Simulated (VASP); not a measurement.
# NdAs3Pb2 (P6/mmm) in VASP: notebook

Runs on NdAs3Pb2. Level: PBE. Tasks: relaxation of cell and atoms, single point.

All numbers are computed with VASP 6.6.1; they aren't measurements. Logs are shortened: lines on timing, memory, paths and dates and some standing lists are left out, and cuts for length are marked.

## (1) The cell of the first run

Symmetry: P6/mmm, No. 191, hexagonal system. Conventional cell: a = 5.515 Å, b = 5.515 Å, c = 6.184 Å, α = 90.00°, β = 90.00°, γ = 120.00°. Nd (site symmetry 6/mmm) has 8 As at 3.09 to 3.18 Å within 4.1 Å. Within 4.1 Å of As (site symmetry -6m2) lie 2 Pb at 3.09 Å and 3 As at 3.18 Å and 3 Nd at 3.18 Å. As (site symmetry 6/mmm) has 2 Nd at 3.09 Å and 6 Pb at 3.18 Å within 4.1 Å. Within 4.1 Å of Pb (site symmetry -6m2) lie 5 As at 3.09 to 3.18 Å and 3 Pb at 3.18 Å.

The cell was built from a structure type or drawn by symmetry, and may not be a known phase.

## (2) Relaxation of cell and atoms, PBE

Input file INCAR:

```
SYSTEM = NdAs3Pb2
ALGO = Normal
EDIFF = 1E-7
EDIFFG = -0.04
ENCUT = 500
GGA = PE
GGA_COMPAT = .False.
IBRION = 2
ISIF = 3
ISMEAR = 0
LASPH = .True.
LCHARG = .False.
LMAXMIX = 6
LREAL = .False.
LWAVE = .False.
NELM = 200
NELMIN = 4
NSW = 90
PREC = Accurate
SIGMA = 0.1
```

Input file KPOINTS:

```
k-points
0
Gamma
  6 6 4
  0 0 0
```

Input file POSCAR:

```
NdAs3Pb2
1.0
    5.5146731295      0.0000000000      0.0000000000
   -2.7573365648      4.7758470237      0.0000000000
    0.0000000000      0.0000000000      6.1841478447
Nd As Pb
1 3 2
Direct
    0.0000000000      0.0000000000      0.0000000000
    0.3333333333      0.6666666667      0.0000000000
    0.6666666667      0.3333333333      0.0000000000
    0.0000000000      0.0000000000      0.5000000000
    0.3333333333      0.6666666667      0.5000000000
    0.6666666667      0.3333333333      0.5000000000
```

Potentials or basis: VASP PAW PBE potentials, release 64 (Nd_3, As, Pb_d), 4f in core.

Started as:

```
> cat potpaw_PBE.64/Nd_3/POTCAR potpaw_PBE.64/As/POTCAR potpaw_PBE.64/Pb_d/POTCAR > POTCAR
> mpirun -np 1 vasp_std > vasp.out
```

OUTCAR:

```text
SYSTEM = NdAs3Pb2
   EDIFF = 1E-7
   EDIFFG = -0.04
   ENCUT = 500
   GGA = PE
   IBRION = 2
   ISIF = 3
   ISMEAR = 0
   LASPH = .True.
   LREAL = .False.
   NELM = 200
   NELMIN = 4
   NSW = 90
   PREC = Accurate

 ion  position               nearest neighbor table
   1  0.000  0.000  0.000-   4 3.09   4 3.09   2 3.18   3 3.18   3 3.18   2 3.18   3 3.18   2 3.18

   2  0.333  0.667  0.000-   5 3.09   5 3.09   1 3.18   1 3.18   1 3.18
   3  0.667  0.333  0.000-   6 3.09   6 3.09   1 3.18   1 3.18   1 3.18
   4  0.000  0.000  0.500-   1 3.09   1 3.09   6 3.18   5 3.18   6 3.18   5 3.18   6 3.18   5 3.18

   5  0.333  0.667  0.500-   2 3.09   2 3.09   6 3.18   6 3.18   4 3.18   4 3.18   4 3.18   6 3.18

   6  0.667  0.333  0.500-   3 3.09   3 3.09   5 3.18   5 3.18   4 3.18   4 3.18   4 3.18   5 3.18

  LATTYP: Found a hexagonal cell.
 ALAT       =     5.5146731295
 C/A-ratio  =     1.1213988027

  Lattice vectors:

 A1 = (   5.5146731295,   0.0000000000,   0.0000000000)
 A2 = (  -2.7573365648,   4.7758470237,   0.0000000000)
 A3 = (   0.0000000000,   0.0000000000,   6.1841478447)

Analysis of symmetry for initial positions (statically):
=====================================================================
 Subroutine PRICEL returns:
 Original cell was already a primitive cell.

 Routine SETGRP: Setting up the symmetry group for a
 hexagonal supercell.

 Subroutine GETGRP returns: Found 24 space group operations
 (whereof 24 operations were pure point group operations)
 out of a pool of 24 trial point group operations.

The static configuration has the point symmetry D_6h.

Analysis of symmetry for dynamics (positions and initial velocities):
=====================================================================
 Subroutine PRICEL returns:
 Original cell was already a primitive cell.

 Routine SETGRP: Setting up the symmetry group for a
 hexagonal supercell.

 Subroutine GETGRP returns: Found 24 space group operations
 (whereof 24 operations were pure point group operations)
 out of a pool of 24 trial point group operations.

The dynamic configuration has the point symmetry D_6h.

 Subroutine INISYM returns: Found 24 space group operations
 (whereof 24 operations are pure point group operations),
 and found     1 'primitive' translations

----------------------------------------------------------------------------------------

                                     Primitive cell

  volume of cell :     162.8734

  direct lattice vectors                    reciprocal lattice vectors
     5.514673130  0.000000000  0.000000000     0.181334410  0.104693471  0.000000000
    -2.757336565  4.775847024  0.000000000     0.000000000  0.209386941  0.000000000
     0.000000000  0.000000000  6.184147845     0.000000000  0.000000000  0.161703767

  length of vectors
     5.514673130  5.514673130  6.184147845     0.209386941  0.209386941  0.161703767

  position of ions in fractional coordinates (direct lattice)
     0.000000000  0.000000000  0.000000000
     0.333333333  0.666666667  0.000000000
     0.666666667  0.333333333  0.000000000
     0.000000000  0.000000000  0.500000000
     0.333333333  0.666666667  0.500000000
     0.666666667  0.333333333  0.500000000

  ion indices of the primitive-cell ions
   primitive index   ion index
                 1           1
                 2           2
                 3           3
                 4           4
                 5           5
                 6           6

----------------------------------------------------------------------------------------

 KPOINTS: k-points

Automatic generation of k-mesh.
 Grid dimensions read from file:
 generate k-points for:    6    6    4

 Generating k-lattice:

  Cartesian coordinates                     Fractional coordinates (reciprocal lattice)
     0.030222402  0.017448912  0.000000000     0.166666667  0.000000000  0.000000000
     0.000000000  0.034897824  0.000000000     0.000000000  0.166666667  0.000000000
     0.000000000  0.000000000  0.040425942     0.000000000  0.000000000  0.250000000

  Length of vectors
     0.034897824  0.034897824  0.040425942

  Shift w.r.t. Gamma in fractional coordinates (k-lattice)
     0.000000000  0.000000000  0.000000000

 Subroutine IBZKPT returns following result:
 ===========================================

 Found     21 irreducible k-points:

 Following reciprocal coordinates:
            Coordinates               Weight
  0.000000  0.000000  0.000000      1.000000
  0.166667  0.000000  0.000000      6.000000
  0.333333 -0.000000  0.000000      6.000000
  0.500000  0.000000  0.000000      3.000000
  0.166667  0.166667  0.000000      6.000000
  0.333333  0.166667  0.000000     12.000000
[... 13 lines left out ...]
  0.333333  0.166667  0.500000     12.000000
  0.333333  0.333333  0.500000      2.000000
   k-points           NKPTS =     21   k-points in BZ     NKDIM =     21   number of bands    NBANDS=     32
   number of dos      NEDOS =    301   number of ions     NIONS =      6
   total plane-waves  NPLWV =  76800
   dimension x,y,z NGX =    40 NGY =   40 NGZ =   48
   dimension x,y,z NGXF=    80 NGYF=   80 NGZF=   96
   ions per type =               1   3   2
   NGX,Y,Z   is equivalent  to a cutoff of  12.06, 12.06, 12.90 a.u.
   NGXF,Y,Z  is equivalent  to a cutoff of  24.12, 24.12, 25.81 a.u.
 SYSTEM =  NdAs3Pb2
   PREC   = accura    normal or accurate (medium, high low for compatibility)
   ISTART =      0    job   : 0-new  1-cont  2-samecut
   ICHARG =      2    charge: 1-file 2-atom 10-const
   ISPIN  =      1    spin polarized calculation?
   LNONCOLLINEAR =      F non collinear calculations
   LSORBIT =      F    spin-orbit coupling
   LASPH  =      T    aspherical Exc in radial PAW
   ENCUT  =  500.0 eV  36.75 Ry    6.06 a.u.  10.05 10.05 11.28*2*pi/ulx,y,z
   NELM   =    200;   NELMIN=  4; NELMDL= -5     # of ELM steps
   EDIFF  = 0.1E-06   stopping-criterion for ELM
   LREAL  =      F    real-space projection
   EDIFFG = -.4E-01   stopping-criterion for IOM
   NSW    =     90    number of steps for IOM
   IBRION =      2    ionic relax: 0-MD 1-quasi-New 2-CG
   NFREE  =      1    steps in history (QN), initial steepest desc. (CG)
   ISIF   =      3    stress and relaxation
   ISYM   =      2    0-nonsym 1-usesym 2-fastsym
   POTIM  = 0.5000    time-step for ionic-motion
   TEBEG  =    0.0;   TEEND  =   0.0 temperature during run
   PSTRESS=    0.0 pullay stress
   NELECT =      54.0000    total number of electrons
   NUPDOWN=      -1.0000    fix difference up-down
   EMIN   =  10.00;   EMAX   =-10.00  energy-range for DOS
   EFERMI =   0.00;   METHOD = LEGACY
   ISMEAR =     0;   SIGMA  =   0.10  broadening in eV -4-tet -1-fermi 0-gaus
   EFERMI_NEDOS =   21; number of points for ismear=-14 and -15
   IALGO  =     38    algorithm
   IMIX   =      4    mixing-type and parameters
     AMIX     =   0.40;   BMIX     =  1.00
     AMIX_MAG =   1.60;   BMIX_MAG =  1.00
  volume/ion in A,a.u.               =      27.15       183.19
  Fermi-wavevector in a.u.,A,eV,Ry     =   1.133068  2.141189 17.467753  1.283844
  Thomas-Fermi vector in A             =   2.269770
   LORBIT       =      0    0 simple, 1 ext, 2 COOP (PROOUT), +10 PAW based schemes
   GGA     = PE    functional components
   LHFCALC =     F    Hartree Fock is set to
   AEXX    =    0.0000 exact exchange contribution
   IVDW    =     0    specifies the selected vdW correction
   LEPSILON=     F    determine dielectric tensor
   LRPA    =     F    only Hartree local field effects (RPA)
 conjugate gradient relaxation of ions
 non-spin polarized calculation
 Gauss-broadening in eV      SIGMA  =   0.10
  energy-cutoff  :      500.00
  volume of cell :      162.87
 maximum number of plane-waves:      4176
   NGX = 21   NGY = 21   NGZ = 23

--------------------------------------- Ionic step        1  -------------------------------------------

 number of electron      53.9999993 magnetization

 Free energy of the ion-electron system (eV)
  ---------------------------------------------------
  ext. energy  EPLUGINS =         0.00000000
  ---------------------------------------------------
  free energy    TOTEN  =       -27.43067433 eV

  energy without entropy =      -27.41617904  energy(sigma->0) =      -27.42342669

------------------------ aborting loop because EDIFF is reached ----------------------------------------

  FORCE on cell =-STRESS in cart. coord.  units (eV):
  Direction    XX          YY          ZZ          XY          YZ          ZX
  --------------------------------------------------------------------------------------
  -------------------------------------------------------------------------------------
  Total        0.2272580      0.2272580     -1.7134095     -0.0000000      0.0000000      0.0000000
  in kB        2.2355260      2.2355260    -16.8547263     -0.0000000      0.0000000      0.0000000
  external PRESSURE =      -4.1278914 kB  Pullay stress =       0.0000000 kB
[... 65 lines left out ...]
  energy  without entropy=      -27.4252936153  energy(sigma->0) =      -27.43327568

--------------------------------------- Ionic step        3  -------------------------------------------

 number of electron      54.0000001 magnetization

 Free energy of the ion-electron system (eV)
  ---------------------------------------------------
  ext. energy  EPLUGINS =         0.00000000
  ---------------------------------------------------
  free energy    TOTEN  =       -27.44150521 eV

  energy without entropy =      -27.42583894  energy(sigma->0) =      -27.43367207

 E-fermi :   5.1096     XC(G=0):  -9.9518

 val. band max:        5.0928761507   @ k =   0.5000   0.0000   0.2500
 cond. band min:       5.1344635894   @ k =   0.5000   0.0000   0.0000
 fundamental gap:      0.0415874387
 Fermi energy:         5.1095548888

 k-point     1 :       0.0000    0.0000    0.0000
  band No.  band energies     occupation
      1     -32.7996      2.00000
      2     -13.9544      2.00000
      3     -13.9133      2.00000
      4     -13.9133      2.00000
      5     -11.8775      2.00000
      6     -11.8295      2.00000
[... 757 lines left out ...]
  FREE ENERGIE OF THE ION-ELECTRON SYSTEM (eV)
  ---------------------------------------------------
  free  energy   TOTEN  =       -27.4415052102 eV

  energy  without entropy=      -27.4258389398  energy(sigma->0) =      -27.43367207

 reached required accuracy - stopping structural energy minimisation
```

Wall time 5.4 min (1 thread of Intel Xeon Platinum 8259CL at 2.50GHz (Skylake/Cascade Lake), shared host); peak memory 0.34 GiB.

Results:

| Property | Result |
| --- | --- |
| Free energy | -27.4415 eV |
| Relaxed volume | 26.90 Å³/atom |
| Relaxed cell | a = 5.523 Å, b = 5.523 Å, c = 6.110 Å, α = 90.00°, β = 90.00°, γ = 120.00° |
| Space group after relaxing (to 0.1 Å) | P6/mmm (No. 191) |
| Energy gained by relaxing | 1.8 meV/atom |
| Ionic steps | 3 |
| Pressure after relaxing | 0.1 GPa |
| Band gap on the k mesh | zero (bands 27 and 28 overlap by 1.02 eV) |

The path:
| step | energy change (eV) | largest force (eV/Å) | pressure (GPa) | volume (Å³) |
| --- | --- | --- | --- | --- |
| 1 | 0.0000 | 0.0000 | -0.41 | 162.87 |
| 2 | -0.0106 | 0.0000 | 0.18 | 161.22 |
| 3 | -0.0108 | 0.0000 | 0.10 | 161.43 |

Final structure:
```xyz
6
Lattice="5.5235 0.0000 0.0000 -2.7617 4.7835 0.0000 0.0000 0.0000 6.1098" Properties=species:S:1:pos:R:3 pbc="T T T"
Nd    0.0000    0.0000    6.1098
As    0.0000    3.1890    0.0000
As    2.7617    1.5945    0.0000
As    0.0000    0.0000    3.0549
Pb    0.0000    3.1890    3.0549
Pb    2.7617    1.5945    3.0549
```

Caveat: spin-orbit coupling is left out, which moves the levels of the heavy elements; the 4f electrons are frozen in the core, so they carry no moment and show no levels. Spin polarisation is off, so any magnetic state and its effect on volume and gap are missing.

(Part 1 of 2 ends here.)
